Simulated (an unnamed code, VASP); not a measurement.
# Zr2CF2 (Zr2CF2 MXene bilayer, AA) in two plane-wave programs, part 2 of 2

Wanted: the spread between two codes on one cell, functional and k mesh. Of the first pair: The structure shown is the start of the unnamed-code relaxation below; VASP solves that cell, so the two are compared at the walk's first step.

VASP 6.6.1 and the unnamed code.

So far: The starting structure; the unnamed code: relaxation, PBE with D3(BJ).

### Step 3. VASP: single point, PBE with D3(BJ), start cell, pair 1

Level of this step: PBE with D3(BJ); plane waves and PAW (F, Zr_sv, C) (VASP).

The same cell, functional, mesh and smearing now go to VASP, with its own data sets.

Lines of VASP's logs that name or quote its potential files are left out.

Input file INCAR:

```
SYSTEM = Zr2CF2
PREC = Accurate
ENCUT = 520
EDIFF = 1E-06
NELM = 120
ISMEAR = -1
SIGMA = 0.05
LREAL = .FALSE.
ALGO = Normal
GGA = PE
IVDW = 12
NBANDS = 52
LASPH = .TRUE.
LORBIT = 11
LWAVE = .FALSE.
LCHARG = .FALSE.
ISIF = 2
LDIPOL = .TRUE.
IDIPOL = 3
DIPOL = 0.5 0.5 0.5
LVHAR = .TRUE.
GGA_COMPAT = .FALSE.
NELMDL = -8
KPAR = 2
```

Input file POSCAR:

```
Zr2CF2
1.0
    3.2890000000      0.0000000000      0.0000000000
   -1.6445000000      2.8483580000      0.0000000000
    0.0000000000      0.0000000000     54.7813650000
F Zr C
4 4 2
Direct
    0.3333333333      0.6666666667      0.3915565083
    0.6666666667      0.3333333333      0.4753565834
    0.3333333333      0.6666666667      0.5246434166
    0.6666666667      0.3333333333      0.6084434917
    0.6666666667      0.3333333333      0.4097668888
    0.3333333333      0.6666666667      0.4571462029
    0.6666666667      0.3333333333      0.5428537971
    0.3333333333      0.6666666667      0.5902331112
    0.0000000000      0.0000000000      0.4334565413
    0.0000000000      0.0000000000      0.5665434587
```

Input file KPOINTS:

```
Automatic mesh
0
Gamma
12 12 1
0 0 0
```

PAW data sets: F, Zr_sv and C (PBE family, release 64).

On the command line:

```sh
$ mpirun -np 2 vasp_std
```

Numbers of over 12 decimals in the logs are rounded to 6 here.

Log:

```text
[banner, memory and clock lines left out]
running    2 mpi-ranks, on    1 nodes
 distrk:  each k-point on    1 cores,    2 groups
 distr:  one band on    1 cores,    1 groups

 POSCAR found type information on POSCAR F ZrC
 POSCAR found :  3 types and      10 ions
 LDA part: xc-table for (Slater+PW92), standard interpolation
|                                                                             |
|           W    W    AA    RRRRR   N    N  II  N    N   GGGG   !!!           |
|           W    W   A  A   R    R  NN   N  II  NN   N  G    G  !!!           |
|           W    W  A    A  R    R  N N  N  II  N N  N  G       !!!           |
|           W WW W  AAAAAA  RRRRR   N  N N  II  N  N N  G  GGG   !            |
|           WW  WW  A    A  R   R   N   NN  II  N   NN  G    G                |
|           W    W  A    A  R    R  N    N  II  N    N   GGGG   !!!           |
|                                                                             |
|     One of the lattice vectors is very long (>50 A), but AMIN is rather     |
|     large. This can spoil convergence since charge sloshing might occur     |
|     along the long lattice vector. If problems with convergence are         |
|     observed, try to decrease AMIN to a smaller value (e.g. 0.01).          |
|     Note: This warning only applies if the self-consistency cycle is        |
|     used.                                                                   |
|                                                                             |

 POSCAR, INCAR and KPOINTS ok, starting setup
 FFT: planning ... GRIDC
 FFT: planning ... GRID_SOFT
 FFT: planning ... GRID
 WAVECAR not read
 entering main loop
       N       E                     dE             d eps       ncg     rms          rms(c)
DAV:   1     0.923681663434E+03    0.92368E+03   -0.41506E+04  2448   0.135E+03
DAV:   2     0.116174443137E+02   -0.91206E+03   -0.89685E+03  2568   0.391E+02
DAV:   3    -0.877041735754E+02   -0.99322E+02   -0.98537E+02  2616   0.123E+02
DAV:   4    -0.956903113854E+02   -0.79861E+01   -0.79657E+01  3600   0.311E+01
DAV:   5    -0.961876041047E+02   -0.49729E+00   -0.49721E+00  2896   0.584E+00
DAV:   6    -0.961941166005E+02   -0.65125E-02   -0.65120E-02  3004   0.785E-01
DAV:   7    -0.961944328374E+02   -0.31624E-03   -0.31623E-03  2872   0.139E-01
DAV:   8    -0.961944425370E+02   -0.96996E-05   -0.96994E-05  2800   0.266E-02    0.443E+01
DAV:   9    -0.803820655463E+02    0.15812E+02   -0.82062E+01  2148   0.350E+01    0.173E+01
DAV:  10    -0.802186538678E+02    0.16341E+00   -0.55483E+00  2800   0.981E+00    0.798E+00
DAV:  11    -0.801329946001E+02    0.85659E-01   -0.16293E+00  2612   0.551E+00    0.158E+00
DAV:  12    -0.800937684540E+02    0.39226E-01   -0.17699E+00  2428   0.466E+00    0.115E+00
DAV:  13    -0.800338112349E+02    0.59957E-01   -0.47640E-01  2484   0.252E+00    0.463E-01
DAV:  14    -0.800252409181E+02    0.85703E-02   -0.31237E-02  2676   0.826E-01    0.216E-01
[...]
DAV:  23    -0.800221290443E+02   -0.18994E-03   -0.24589E-05  2016   0.794E-03    0.192E-03
DAV:  24    -0.800222137689E+02   -0.84725E-04   -0.11162E-05  2044   0.651E-03    0.119E-03
DAV:  25    -0.800222595272E+02   -0.45758E-04   -0.68937E-06  1744   0.390E-03    0.662E-04
DAV:  26    -0.800222769840E+02   -0.17457E-04   -0.22440E-06  1632   0.194E-03    0.337E-04
DAV:  27    -0.800222833584E+02   -0.63744E-05   -0.44549E-07  1572   0.898E-04    0.211E-04
DAV:  28    -0.800222865644E+02   -0.32060E-05   -0.19302E-07  1452   0.553E-04    0.146E-04
DAV:  29    -0.800222879532E+02   -0.13888E-05   -0.86095E-08  1432   0.517E-04    0.895E-05
DAV:  30    -0.800222882987E+02   -0.34547E-06   -0.16763E-08  1440   0.287E-04
   1 F= -.82308954E+02 E0= -.82298880E+02  d E =-.201482E-01
```

From OUTCAR (step 3):

```text
ion  position               nearest neighbor table
   1  0.333  0.667  0.392-   5 2.15   5 2.15   5 2.15
   2  0.667  0.333  0.475-   6 2.15   6 2.15   6 2.15
   3  0.333  0.667  0.525-   7 2.15   7 2.15   7 2.15
   4  0.667  0.333  0.608-   8 2.15   8 2.15   8 2.15
   5  0.667  0.333  0.410-   1 2.15   1 2.15   1 2.15   9 2.30   9 2.30   9 2.30   6 3.22   6 3.22
                             6 3.22
   6  0.333  0.667  0.457-   2 2.15   2 2.15   2 2.15   9 2.30   9 2.30   9 2.30   5 3.22   5 3.22
                             5 3.22
   7  0.667  0.333  0.543-   3 2.15   3 2.15   3 2.15  10 2.30  10 2.30  10 2.30   8 3.22   8 3.22
                             8 3.22
   8  0.333  0.667  0.590-   4 2.15   4 2.15   4 2.15  10 2.30  10 2.30  10 2.30   7 3.22   7 3.22
                             7 3.22
   9  0.000  0.000  0.433-   5 2.30   5 2.30   5 2.30   6 2.30   6 2.30   6 2.30
  10  0.000  0.000  0.567-   8 2.30   8 2.30   8 2.30   7 2.30   7 2.30   7 2.30

  LATTYP: Found a hexagonal cell.
 ALAT       =     3.2890000000
 C/A-ratio  =    16.6559334144

 Subroutine GETGRP returns: Found 12 space group operations
 (whereof 12 operations were pure point group operations)

The static configuration has the point symmetry D_3d.

 Found     19 irreducible k-points:

   k-points           NKPTS =     19   k-points in BZ     NKDIM =     19   number of bands    NBANDS=     52

   dimension x,y,z NGX =    24 NGY =   24 NGZ =  420
   dimension x,y,z NGXF=    48 NGYF=   48 NGZF=  840

   ENCUT  =  520.0 eV  38.22 Ry    6.18 a.u.   6.12  6.12101.86*2*pi/ulx,y,z

   NELECT =      84.0000    total number of electrons

 k-points in reciprocal lattice and weights: Automatic mesh
   0.00000000  0.00000000  0.00000000       0.007
   0.08333333  0.00000000  0.00000000       0.042
   0.16666667  0.00000000  0.00000000       0.042
   0.25000000  0.00000000  0.00000000       0.042
   0.33333333  0.00000000  0.00000000       0.042
   0.41666667 -0.00000000  0.00000000       0.042
   0.50000000  0.00000000  0.00000000       0.021
   0.08333333  0.08333333  0.00000000       0.042
   0.16666667  0.08333333  0.00000000       0.083
[...]
0.33333333  0.25000000  0.00000000       0.083
   0.33333333  0.33333333  0.00000000       0.014

 dipolmoment           0.000000      0.000000     -0.000000 electrons x Angstroem

 average (electrostatic) potential at core
       1 -82.3564       2 -82.3817       3 -82.3817       4 -82.3564       5 -83.1977
       6 -83.2023       7 -83.2023       8 -83.1977       9 -53.2764      10 -53.2764

 E-fermi :   1.3204

 k-point     1 :       0.0000    0.0000    0.0000
  band No.  band energies     occupation
    ...
     36      -2.7650      2.00000
     37      -1.2616      2.00000
     38      -1.2616      2.00000
     39      -1.2592      2.00000
     40      -1.2592      2.00000
     41       1.4190      0.24438
     42       1.4190      0.24438
     43       1.4279      0.20875
     44       1.4279      0.20875
     45       1.5507      0.01978
    ...

 k-point     2 :       0.0833    0.0000    0.0000
  band No.  band energies     occupation
    ...
     38      -1.5608      2.00000
     39      -1.3423      2.00000
     40      -1.3373      2.00000
     41       1.2222      1.75404
     42       1.2311      1.71270
     43       1.6025      0.00706
     44       1.6128      0.00576
     45       1.6749      0.00167
     46       1.7158      0.00073
     47       1.8244      0.00008
    ...

 k-point     3 :       0.1667    0.0000    0.0000
  band No.  band energies     occupation
    ...
     38      -2.1533      2.00000
     39      -1.4982      2.00000
     40      -1.4923      2.00000
     41       0.7348      1.99998
     42       0.7522      1.99998
     43       1.8021      0.00013
     44       1.9374      0.00001
     45       2.0676      0.00000
     46       2.0795      0.00000
     47       2.1450      0.00000
    ...

 Edisp (eV)   -2.28667

  Total      10.57061    10.57061     7.17227    -0.00000    -0.00000    -0.00000
  in kB      33.00040    33.00041    22.39114    -0.00000    -0.00000    -0.00000
  external pressure =       29.46 kB  Pullay stress =        0.00 kB

  energy-cutoff  :      520.00
  volume of cell :      513.21
      direct lattice vectors                 reciprocal lattice vectors
     3.289000000  0.000000000  0.000000000     0.304043782  0.175539732  0.000000000
    -1.644500000  2.848358000  0.000000000     0.000000000  0.351079464  0.000000000
     0.000000000  0.000000000 54.781365000     0.000000000  0.000000000  0.018254383

 POSITION                                       TOTAL-FORCE (eV/Angst)
 -----------------------------------------------------------------------------------
     -0.00000      1.89891     21.45000        -0.000000      0.000000     -3.294893
      1.64450      0.94945     26.04068        -0.000000     -0.000000      3.319484
     -0.00000      1.89891     28.74068        -0.000000      0.000000     -3.319484
      1.64450      0.94945     33.33137         0.000000     -0.000000      3.294893
      1.64450      0.94945     22.44759         0.000000      0.000000      4.247230
     -0.00000      1.89891     25.04309         0.000000      0.000000     -4.090960
      1.64450      0.94945     29.73827         0.000000     -0.000000      4.090960
     -0.00000      1.89891     32.33378        -0.000000      0.000000     -4.247230
      0.00000      0.00000     23.74534         0.000000      0.000000      0.001575
      0.00000      0.00000     31.03602         0.000000      0.000000     -0.001575
 -----------------------------------------------------------------------------------
    total drift:                                0.000000      0.000000     -0.000000

  FREE ENERGIE OF THE ION-ELECTRON SYSTEM (eV)
  ---------------------------------------------------
  free  energy   TOTEN  =       -82.3089536758 eV

  energy  without entropy=      -82.2888055094  energy(sigma->0) =      -82.29887959

 vacuum level on the upper side and lower side of the slab         2.831         2.831

 total charge
# of ion       s       p       d       tot
------------------------------------------
    1        1.741   4.414   0.000   6.154
    2        1.741   4.415   0.000   6.155
    3        1.741   4.415   0.000   6.155
    4        1.741   4.414   0.000   6.154
    5        2.160   6.018   1.741   9.919
    6        2.160   6.018   1.741   9.918
    7        2.160   6.018   1.741   9.918
    8        2.160   6.018   1.741   9.919
    9        0.874   1.520   0.000   2.394
   10        0.874   1.520   0.000   2.394
--------------------------------------------------
tot         17.350  44.766   6.964  69.080

[... 3 further parts left out ...]
```

### Step 4. Side by side

Known differences besides the potentials themselves: the unnamed code cuts the interaction across the vacuum, VASP repeats the sheet with a dipole correction (LDIPOL); the cutoff is 420 eV in the unnamed code and 520 eV in VASP. Total energies have different zeros and are not compared.

Forces (eV/Å; atoms numbered as in POSCAR):

```tsv
atom	unnamed code x, y, z	VASP x, y, z
F1	0.000, 0.000, -3.261	0.000, 0.000, -3.295
F2	0.000, 0.000, 3.286	0.000, 0.000, 3.319
F3	0.000, 0.000, -3.286	0.000, 0.000, -3.319
F4	0.000, 0.000, 3.261	0.000, 0.000, 3.295
Zr5	0.000, 0.000, 4.233	0.000, 0.000, 4.247
Zr6	0.000, 0.000, -4.076	0.000, 0.000, -4.091
Zr7	0.000, 0.000, 4.076	0.000, 0.000, 4.091
Zr8	0.000, 0.000, -4.233	0.000, 0.000, -4.247
C9	0.000, 0.000, 0.001	0.000, 0.000, 0.002
C10	0.000, 0.000, -0.001	0.000, 0.000, -0.002
```

The forces differ by 14 meV/Å r.m.s., which is 0.7 % of the r.m.s. force of 1.943 eV/Å (both taken over all components). Where the cell holds vacuum, a pressure given here is an average over it and none of the material.

### Step 5. The unnamed code: relaxation, PBE with D3(BJ)

This run makes the geometry at which the two programs are then compared.

The structure compared here is the end of the unnamed-code relaxation.

This is the run of step 2 again, met here at its other cell.

### Step 6. VASP: single point, PBE with D3(BJ), relaxed cell, pair 2

The same cell, functional, mesh and smearing now go to VASP, with its own data sets.

INCAR is that of step 3.

Input file POSCAR:

```
Zr2CF2
1.0
    3.2876494437      0.0000000000      0.0000000000
   -1.6438247218      2.8471879370      0.0000000000
    0.0000000000      0.0000000000     54.7813648066
F Zr C
4 4 2
Direct
    0.3333333333      0.6666666667      0.3881300475
    0.6666666667      0.3333333333      0.4813899822
    0.3333333333      0.6666666667      0.5186100178
    0.6666666667      0.3333333333      0.6118699525
    0.6666666667      0.3333333333      0.4124839759
    0.3333333333      0.6666666667      0.4573987890
    0.6666666667      0.3333333333      0.5426012110
    0.3333333333      0.6666666667      0.5875160241
    0.0000000000      0.0000000000      0.4349498329
    0.0000000000      0.0000000000      0.5650501671
```

KPOINTS is that of step 3.

On the command line:

```sh
$ mpirun -np 2 vasp_std
```

Log:

```text
[banner, memory and clock lines left out]
running    2 mpi-ranks, on    1 nodes
[...]
LDA part: xc-table for (Slater+PW92), standard interpolation
 [... a notice as in an earlier step ...]

 POSCAR, INCAR and KPOINTS ok, starting setup
[...]
entering main loop
       N       E                     dE             d eps       ncg     rms          rms(c)
DAV:   1     0.900406748356E+03    0.90041E+03   -0.41471E+04  2456   0.135E+03
DAV:   2     0.805649154966E+01   -0.89235E+03   -0.87798E+03  2616   0.386E+02
DAV:   3    -0.891883432651E+02   -0.97245E+02   -0.96497E+02  2608   0.120E+02
DAV:   4    -0.970134899633E+02   -0.78251E+01   -0.78056E+01  3632   0.308E+01
[...]
DAV:  27    -0.823700981141E+02   -0.49040E-05   -0.11597E-07  1444   0.147E-03    0.523E-04
DAV:  28    -0.823700992958E+02   -0.11817E-05   -0.44761E-08  1388   0.100E-03    0.109E-04
DAV:  29    -0.823700998958E+02   -0.60004E-06   -0.17927E-08  1304   0.508E-04
   1 F= -.84671209E+02 E0= -.84659659E+02  d E =-.231008E-01
```

From OUTCAR (step 6):

```text
 Edisp (eV)   -2.30111

  Total       0.12045     0.12045    -0.01132     0.00000     0.00000    -0.00000
  in kB       0.37636     0.37636    -0.03536     0.00000     0.00000    -0.00000
  external pressure =        0.24 kB  Pullay stress =        0.00 kB

 POSITION                                       TOTAL-FORCE (eV/Angst)
 -----------------------------------------------------------------------------------
     -0.00000      1.89813     21.26229         0.000000      0.000000     -0.016278
      1.64382      0.94906     26.37120         0.000000      0.000000      0.018408
     -0.00000      1.89813     28.41016        -0.000000     -0.000000     -0.018408
      1.64382      0.94906     33.51907        -0.000000      0.000000      0.016278
      1.64382      0.94906     22.59644         0.000000     -0.000000     -0.004078
     -0.00000      1.89813     25.05693        -0.000000     -0.000000      0.003608
      1.64382      0.94906     29.72443        -0.000000      0.000000     -0.003608
     -0.00000      1.89813     32.18493        -0.000000      0.000000      0.004078
      0.00000      0.00000     23.82715        -0.000000     -0.000000     -0.003003
      0.00000      0.00000     30.95422        -0.000000     -0.000000      0.003003
 -----------------------------------------------------------------------------------
    total drift:                                0.000000      0.000000      0.000000

  FREE ENERGIE OF THE ION-ELECTRON SYSTEM (eV)
  ---------------------------------------------------
  free  energy   TOTEN  =       -84.6712090764 eV

  energy  without entropy=      -84.6481083069  energy(sigma->0) =      -84.65965869

[... 1 part as in an earlier step ...]

[... 2 further parts left out ...]
[key lines of the parts left out:]
E-fermi :  -0.7604
```

### Step 7. Differences

The largest component of a force difference here is 22 meV/Å. Where the cell holds vacuum, a pressure given here is an average over it and none of the material.

### Step 8. Summary of results

```yaml
r_m_s_force_difference_single_point_pbe_with_d3_bj_start_cell_pair_1: 0.70 % of the r.m.s. force
r_m_s_force_difference_single_point_pbe_with_d3_bj_relaxed_cell_pair_2: 7.6 meV/Å
```

**Reading.** The r.m.s. force difference is 7.6 meV/Å (single point, PBE with D3(BJ), relaxed cell, pair 2), within the 12 meV/Å picked in this series as the mark of a large difference. How closely two codes agree says nothing of how well the functional describes the real material.

[Lines on the potential files, build, host, timing and source positions are cut from VASP's logs without a mark.]

[Logs are printed without paths, hosts, clocks, repeated set-up lines and the standing remarks that a program may print on its own settings, such as how far it seeks lower states.]

[Hosts, paths, dates, database ids (printed as entryN), source tags and the programs' standing remarks are cut or masked in the printed files.]

[VASP runs that did not converge can be left out without a line of their own.]
